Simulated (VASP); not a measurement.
These are PBE GGA with D3 dispersion (zero damping), VASP's PBE PAW potentials (set 64) (plane waves; VASP 6.6.1) values and carry that method's errors.

A VASP calculation is set up with these files.

### INCAR
```
ALGO=Normal
EDIFF=1E-6
EDIFFG=-0.01
ENCUT=520
GGA=PE
IBRION=2
ISIF=3
ISMEAR=0
IVDW=11
LASPH=.TRUE.
LCHARG=.FALSE.
LMAXMIX=4
LREAL=.FALSE.
LWAVE=.FALSE.
NELM=100
NSW=60
PREC=Accurate
SIGMA=0.05
SYSTEM=Sr
```

File KPOINTS:
```
Automatic mesh
0
G
7 7 7
```

**POSCAR**
```
Sr
1
    0.0000000000     2.9912436710     2.9912436710
    2.9912436710     0.0000000000     2.9912436710
    2.9912436710     2.9912436710     0.0000000000
Sr
1
Direct
  0.0000000000   0.0000000000   0.0000000000
```

POTCAR, in this order: Sr_sv (PBE.64 set). Program: vasp_std.

The resulting files:

File OUTCAR:
```
 ion  position               nearest neighbor table
   1  0.000  0.000  0.000-
  LATTYP: Found a face centered cubic cell.
 ALAT       =     5.9824873420
 Subroutine PRICEL returns:
 Original cell was already a primitive cell.
 Subroutine GETGRP returns: Found 48 space group operations
The static configuration has the point symmetry O_h .
The dynamic configuration has the point symmetry O_h .
 Subroutine INISYM returns: Found 48 space group operations
 Subroutine IBZKPT returns following result:
 Found     20 irreducible k-points:

 Following reciprocal coordinates:
            Coordinates               Weight
  0.000000  0.000000  0.000000      1.000000
  0.142857  0.000000  0.000000      8.000000
  0.285714  0.000000  0.000000      8.000000
  0.428571  0.000000  0.000000      8.000000
  0.142857  0.142857  0.000000      6.000000
  0.285714  0.142857  0.000000     24.000000
  0.428571  0.142857  0.000000     24.000000
 -0.428571  0.142857  0.000000     24.000000
 -0.285714  0.142857  0.000000     24.000000
 -0.142857  0.142857  0.000000     12.000000
  0.285714  0.285714  0.000000      6.000000
  0.428571  0.285714  0.000000     24.000000
 -0.428571  0.285714  0.000000     24.000000
 -0.285714  0.285714  0.000000     12.000000
  0.428571  0.428571  0.000000      6.000000
 -0.428571  0.428571  0.000000     12.000000
  0.428571  0.285714  0.142857     24.000000
 -0.428571  0.285714  0.142857     48.000000
 -0.428571  0.428571  0.142857     24.000000
 -0.285714  0.428571  0.142857     24.000000
   k-points           NKPTS =     20   k-points in BZ     NKDIM =     20   number of bands    NBANDS=      9
   number of dos      NEDOS =    301   number of ions     NIONS =      1
   total plane-waves  NPLWV =  32768
   dimension x,y,z NGX =    32 NGY =   32 NGZ =   32
   dimension x,y,z NGXF=    64 NGYF=   64 NGZF=   64
   ions per type =               1
   PREC   = accura    normal or accurate (medium, high low for compatibility)
   ISTART =      0    job   : 0-new  1-cont  2-samecut
   ICHARG =      2    charge: 1-file 2-atom 10-const
   ISPIN  =      1    spin polarized calculation?
   LNONCOLLINEAR =      F non collinear calculations
   LSORBIT =      F    spin-orbit coupling
   INIWAV =      1    electr: 0-lowe 1-rand  2-diag
   ENCUT  =  520.0 eV  38.22 Ry    6.18 a.u.   7.87  7.87  7.87*2*pi/ulx,y,z
   NELM   =    100;   NELMIN=  2; NELMDL= -5     # of ELM steps
   EDIFF  = 0.1E-05   stopping-criterion for ELM
   LREAL  =      F    real-space projection
   NLSPLINE    = F    spline interpolate recip. space projectors
   LMAXMIX     =    4 max onsite mixed and CHGCAR
   VOSKOWN=      0    Vosko Wilk Nusair interpolation
   EDIFFG = -.1E-01   stopping-criterion for IOM
   NSW    =     60    number of steps for IOM
   NBLOCK =      1;   KBLOCK =     60    inner block; outer block
   IBRION =      2    ionic relax: 0-MD 1-quasi-New 2-CG
   NFREE  =      1    steps in history (QN), initial steepest desc. (CG)
   ISIF   =      3    stress and relaxation
   ISYM   =      2    0-nonsym 1-usesym 2-fastsym
   TEIN   =    0.0    initial temperature
   TEBEG  =    0.0;   TEEND  =   0.0 temperature during run
   SMASS  =  -3.00    Nose mass-parameter (am)
   PSTRESS=    0.0 pullay stress
   NELECT =      10.0000    total number of electrons
   EFERMI =   0.00;   METHOD = LEGACY
   ISMEAR =     0;   SIGMA  =   0.05  broadening in eV -4-tet -1-fermi 0-gaus
   IALGO  =     38    algorithm
   LDIAG  =      T    sub-space diagonalisation (order eigenvalues)
   IMIX   =      4    mixing-type and parameters
     AMIX     =   0.40;   BMIX     =  1.00
     AMIX_MAG =   1.60;   BMIX_MAG =  1.00
     AMIN     =   0.10
...
```

### OSZICAR
```
       N       E                     dE             d eps       ncg     rms          rms(c)
DAV:   1     0.405617985815E+02    0.40562E+02   -0.50342E+03   360   0.984E+02
DAV:   2     0.558695278828E-01   -0.40506E+02   -0.40272E+02   411   0.170E+02
DAV:   3    -0.160053387833E+01   -0.16564E+01   -0.16310E+01   501   0.287E+01
DAV:   4    -0.163670512974E+01   -0.36171E-01   -0.36141E-01   548   0.454E+00
DAV:   5    -0.163740814169E+01   -0.70301E-03   -0.70243E-03   538   0.374E-01    0.112E+01
DAV:   6    -0.163765702600E+01   -0.24888E-03   -0.62176E-03   486   0.110E+00    0.635E+00
DAV:   7    -0.163773248175E+01   -0.75456E-04   -0.11137E-02   418   0.146E+00    0.284E-01
DAV:   8    -0.163771954832E+01    0.12933E-04   -0.16890E-03   555   0.257E-01    0.119E-01
DAV:   9    -0.163773630778E+01   -0.16759E-04   -0.20326E-05   474   0.510E-02    0.344E-02
DAV:  10    -0.163774953386E+01   -0.13226E-04   -0.95364E-06   435   0.323E-02    0.332E-02
DAV:  11    -0.163774894136E+01    0.59250E-06   -0.43314E-07   243   0.712E-03
   1 F= -.17887217E+01 E0= -.17870656E+01  d E =-.178872E+01
```

**OUTCAR**
```
------------------------ aborting loop because EDIFF is reached ----------------------------------------
 Edisp (eV)   -0.15097
  FORCE on cell =-STRESS in cart. coord.  units (eV):
  Direction    XX          YY          ZZ          XY          YZ          ZX
  --------------------------------------------------------------------------------------
  Total      -0.00767    -0.00767    -0.00767     0.00000     0.00000    -0.00000
  in kB      -0.22956    -0.22956    -0.22956     0.00000     0.00000    -0.00000
  external pressure =       -0.23 kB  Pullay stress =        0.00 kB
  volume of cell :       53.53
      direct lattice vectors                 reciprocal lattice vectors
     0.000000000  2.991243671  2.991243671    -0.167154553  0.167154553  0.167154553
     2.991243671  0.000000000  2.991243671     0.167154553 -0.167154553  0.167154553
     2.991243671  2.991243671  0.000000000     0.167154553  0.167154553 -0.167154553
 POSITION                                       TOTAL-FORCE (eV/Angst)
 -----------------------------------------------------------------------------------
      0.00000      0.00000      0.00000         0.000000      0.000000      0.000000
 -----------------------------------------------------------------------------------
    total drift:                                0.000000      0.000000     -0.000000
  FREE ENERGIE OF THE ION-ELECTRON SYSTEM (eV)
  ---------------------------------------------------
  free  energy   TOTEN  =        -1.7887216650 eV

  energy  without entropy=       -1.7854095338  energy(sigma->0) =       -1.78706560

 reached required accuracy - stopping structural energy minimisation
```
(Selected blocks of OUTCAR.)

OUTCAR:
```
 val. band max:        1.6990184562   @ k =  -0.2857   0.4286   0.1429

 cond. band min:       1.7632825124   @ k =  -0.4286   0.2857   0.0000


 Fermi energy:         1.7260831569

 k-point     1 :       0.0000    0.0000    0.0000
  band No.  band energies     occupation
      1     -34.8889      2.00000
      2     -16.7720      2.00000
      3     -16.7720      2.00000
      4     -16.7720      2.00000
      5      -2.0082      2.00000
      6       4.0505      0.00000
      7       4.0505      0.00000
      8       4.0505      0.00000
      9       5.5585      0.00000

 k-point     2 :       0.1429    0.0000    0.0000
  band No.  band energies     occupation
      1     -34.8859      2.00000
      2     -16.8136      2.00000
      3     -16.7776      2.00000
      4     -16.7776      2.00000
      5      -1.6762      2.00000
      6       3.5824      0.00000
      7       4.1841      0.00000
      8       4.1841      0.00000
      9       5.3979      0.00000

 k-point     3 :       0.2857    0.0000    0.0000
  band No.  band energies     occupation
      1     -34.8793      2.00000
      2     -16.9052      2.00000
      3     -16.7900      2.00000
      4     -16.7900      2.00000
      5      -0.7825      2.00000
      6       2.7391      0.00000
      7       4.1535      0.00000
      8       4.1535      0.00000
      9       5.6553      0.00000

 k-point     4 :       0.4286    0.0000    0.0000
  band No.  band energies     occupation
      1     -34.8739      2.00000
      2     -16.9770      2.00000
      3     -16.7999      2.00000
      4     -16.7999      2.00000
      5       0.2931      2.00000
      6       1.9662      0.00000
      7       3.9227      0.00000
      8       3.9227      0.00000
      9       6.4557      0.00000

 k-point     5 :       0.1429    0.1429    0.0000
  band No.  band energies     occupation
      1     -34.8850      2.00000
      2     -16.8124      2.00000
      3     -16.7868      2.00000
...
```

The compound is Sr in the fcc structure. It was relaxed first. The start is the result of an earlier pass. Fcc Sr is a metal: the small gap between the listed band edges only reflects the coarse 7×7×7 mesh, which misses the k-points where the bands meet the Fermi level.
